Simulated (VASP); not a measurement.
# A VASP 6.6.1 single-point calculation on HfO₂

INCAR

```
NBANDS = 18
SIGMA = 0.02
LASPH = .TRUE.
NELM = 89
LCHARG = .FALSE.
NSW = 0
EDIFF = 1E-7
ISIF = 2
PREC = Accurate
IBRION = -1
LREAL = .FALSE.
GGA = PE
ISMEAR = -1
LWAVE = .FALSE.
ENCUT = 520
```

KPOINTS

```
KPOINTS created by Atomic Simulation Environment
0
Gamma
1 1 1
0 0 0
```

POSCAR

```
Hf O
 1.0000000000000000
     0.0000000000000000    2.5291823192910270    2.5291823192910270
     2.5291823192910270   -0.0000000000000000    2.5291823192910270
     2.5291823192910270    2.5291823192910270    0.0000000000000000
 Hf  O
   1   2
Cartesian
  0.0000000000000000 -0.0000000000000000  0.0000000000000000
  1.2645911596455135  1.2645911596455135  1.2645911596455135
  3.7937734789365405  3.7937734789365405  3.7937734789365405
```

The recommended PBE PAW datasets give the neutral cell 22 valence electrons.

Command

```
mpirun -np 1 vasp_std
```

OSZICAR

```
N       E                     dE             d eps       ncg     rms          rms(c)
DAV:   1     0.923762921640E+02    0.92376E+02   -0.13716E+04    36   0.118E+03
DAV:   2    -0.340861966535E+02   -0.12646E+03   -0.12437E+03    46   0.308E+02
DAV:   3    -0.372073811063E+02   -0.31212E+01   -0.31120E+01    38   0.411E+01
DAV:   4    -0.372222381690E+02   -0.14857E-01   -0.14855E-01    48   0.330E+00
DAV:   5    -0.372223238717E+02   -0.85703E-04   -0.85703E-04    36   0.209E-01    0.339E+01
DAV:   6    -0.307155486556E+02    0.65068E+01   -0.12984E+01    36   0.297E+01    0.212E+01
DAV:   7    -0.306831861355E+02    0.32363E-01   -0.58725E-01    36   0.647E+00    0.129E+01
DAV:   8    -0.307240396620E+02   -0.40854E-01   -0.22161E-01    36   0.419E+00    0.138E+00
DAV:   9    -0.307157197749E+02    0.83199E-02   -0.38770E-02    36   0.152E+00    0.864E-01
DAV:  10    -0.307156378921E+02    0.81883E-04   -0.23346E-03    36   0.479E-01    0.234E-01
DAV:  11    -0.307156070492E+02    0.30843E-04   -0.10821E-04    48   0.913E-02    0.110E-01
DAV:  12    -0.307155906876E+02    0.16362E-04   -0.35508E-05    38   0.492E-02    0.944E-02
DAV:  13    -0.307155903530E+02    0.33452E-06   -0.30759E-06    38   0.138E-02    0.188E-02
DAV:  14    -0.307155903690E+02   -0.15916E-07   -0.23481E-07    40   0.400E-03
   1 F= -.30715590E+02 E0= -.30715590E+02  d E =-.224089E-11
```

It converged. Results: gap between bands v and c on the k mesh 4.04 eV; least direct gap on the k mesh 4.04 eV; pressure -26.1 GPa. Band v is the last that the valence electrons fill when counted band by band, and c is the next.

Question: Find the fault in these files.

Answer: One k point for a small cell. On sound settings PBE gives a gap of 3.82 eV on its mesh and a pressure of 2.1 GPa for the intended cell. This run's energy (σ→0) differs from it by -157 meV an atom.

Cost: the VASP run behind this (3 atoms in its input) took 4.1 s (wall time) on one MPI rank of Intel Xeon Platinum 8488C. The host was shared with other jobs, which can slow a run.
